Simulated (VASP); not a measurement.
Output of a VASP run:

File OSZICAR:
```
       N       E                     dE             d eps       ncg     rms          rms(c)
DAV:   1     0.829075620420E+02    0.82908E+02   -0.92210E+03  3176   0.115E+03
DAV:   2    -0.388078619368E+02   -0.12172E+03   -0.11870E+03  3380   0.330E+02
DAV:   3    -0.409889001025E+02   -0.21810E+01   -0.21632E+01  3983   0.449E+01
DAV:   4    -0.410084996205E+02   -0.19600E-01   -0.19652E-01  3616   0.419E+00
DAV:   5    -0.410089659801E+02   -0.46636E-03   -0.46732E-03  4414   0.473E-01    0.202E+01
DAV:   6    -0.354609860939E+02    0.55480E+01   -0.71560E+00  3140   0.346E+01    0.402E+00
DAV:   7    -0.354626351018E+02   -0.16490E-02   -0.87220E-01  3155   0.115E+01    0.393E+00
DAV:   8    -0.354753186986E+02   -0.12684E-01   -0.37740E-02  3265   0.247E+00    0.122E+00
DAV:   9    -0.354838225107E+02   -0.85038E-02   -0.39460E-02  3505   0.215E+00    0.438E-01
DAV:  10    -0.354852858757E+02   -0.14634E-02   -0.32419E-03  3595   0.637E-01    0.175E-01
DAV:  11    -0.354852295160E+02    0.56360E-04   -0.39814E-04  3795   0.254E-01    0.311E-02
DAV:  12    -0.354852808064E+02   -0.51290E-04   -0.19571E-04  3315   0.195E-01    0.196E-02
DAV:  13    -0.354853723121E+02   -0.91506E-04   -0.47507E-05  3455   0.913E-02    0.878E-03
DAV:  14    -0.354853751614E+02   -0.28492E-05   -0.12650E-06  4474   0.119E-02    0.246E-03
DAV:  15    -0.354853761040E+02   -0.94267E-06   -0.16307E-07  2561   0.439E-03    0.152E-03
DAV:  16    -0.354853767811E+02   -0.67706E-06   -0.61315E-08  2201   0.273E-03    0.402E-04
DAV:  17    -0.354853771035E+02   -0.32237E-06   -0.20241E-08  1920   0.164E-03    0.785E-05
DAV:  18    -0.354853770326E+02    0.70845E-07   -0.12556E-09  1885   0.330E-04
   1 F= -.35485377E+02 E0= -.35485377E+02  d E =0.000000E+00
       N       E                     dE             ncg
```

File OUTCAR:
```
------------------------ aborting loop because EDIFF is reached ----------------------------------------
  FORCE on cell =-STRESS in cart. coord.  units (eV):
  Direction    XX          YY          ZZ          XY          YZ          ZX
  --------------------------------------------------------------------------------------
  Total       -0.0253988     -0.0253988     -0.0253988      0.0000000     -0.0000000      0.0000000
  in kB       -1.6437232     -1.6437232     -1.6437232      0.0000000     -0.0000000      0.0000000
  external PRESSURE =      -1.6437232 kB  Pullay stress =       0.0000000 kB
  volume of cell :       24.76
      direct lattice vectors                 reciprocal lattice vectors
     2.914506618  0.000000000  0.000000000     0.343111247  0.000000000  0.000000000
     0.000000000  2.914506618  0.000000000     0.000000000  0.343111247  0.000000000
     0.000000000  0.000000000  2.914506618     0.000000000  0.000000000  0.343111247
 POSITION                                       TOTAL-FORCE (eV/Angst)
 -----------------------------------------------------------------------------------
      1.45725      1.45725      1.45725         0.000000      0.000000      0.000000
      0.00000      0.00000      0.00000         0.000000      0.000000      0.000000
 -----------------------------------------------------------------------------------
    total drift:                               -0.000000      0.000000      0.000000
  FREE ENERGIE OF THE ION-ELECTRON SYSTEM (eV)
  ---------------------------------------------------
  free  energy   TOTEN  =       -35.4853770326 eV

  energy  without entropy=      -35.4853770326  energy(sigma->0) =      -35.48537703

 total charge

# of ion       s       p       d       tot
------------------------------------------
    1        0.710   0.848   0.000   1.558
    2        0.333   6.326   6.246  12.905
--------------------------------------------------
tot          1.044   7.173   6.246  14.462
```
(Selected blocks of OUTCAR.)

File POSCAR:
```
SiRu
1
    2.9145066183     0.0000000000     0.0000000000
    0.0000000000     2.9145066183     0.0000000000
   -0.0000000000    -0.0000000000     2.9145066183
Si Ru
1 1
Direct
  0.5000000000   0.5000000000   0.5000000000
  0.0000000000   0.0000000000   0.0000000000
```

Q: Write an INCAR and KPOINTS that could have produced this output.

A: One answer among several that fit: the input of the run itself, r2SCAN meta-GGA, plane waves, VASP's PBE PAW potentials (set 64).

### INCAR
```
! general
SYSTEM =SiRu
PREC   =Accurate
ENCUT  =400   ! plane-wave cut-off (eV)
LREAL  =.FALSE.   ! projection in real space or not
LASPH  =.TRUE.   ! aspherical one-centre terms

! electronic loop
EDIFF  =1E-7   ! SCF stop (eV)
NELM   =100   ! most electronic steps
ALGO   =Normal
LMAXMIX=4   ! l cut-off of mixed one-centre charges
LMIXTAU=.TRUE.

! smearing
ISMEAR =-5

! functional
METAGGA=R2SCAN

! ions
ISIF   =2

! output
LWAVE  =.FALSE.
LCHARG =.FALSE.
LORBIT =11   ! lm-projected
NEDOS  =601   ! DOS grid
```

File KPOINTS:
```
Automatic mesh
0
Gamma
14 14 14
0 0 0
```

### KPOINTS_OPT
```
k-points along high-symmetry lines
10
Line-mode
Reciprocal
  0.000000   0.000000   0.000000 ! GAMMA
  0.000000   0.500000   0.000000 ! X

  0.000000   0.500000   0.000000 ! X
  0.500000   0.500000   0.000000 ! M

  0.500000   0.500000   0.000000 ! M
  0.000000   0.000000   0.000000 ! GAMMA

  0.000000   0.000000   0.000000 ! GAMMA
  0.500000   0.500000   0.500000 ! R

  0.500000   0.500000   0.500000 ! R
  0.000000   0.500000   0.000000 ! X

  0.500000   0.500000   0.500000 ! R
  0.500000   0.500000   0.000000 ! M
```

POTCAR, in this order: Si Ru_pv (PBE.64 set). Program: vasp_std.

For a metal the tetrahedron method with Blöchl corrections gives inexact stress and forces.

The structure comes from a computed database's SiRu entry (Pm-3m); how it stands against other phases isn't given here. It was relaxed first.
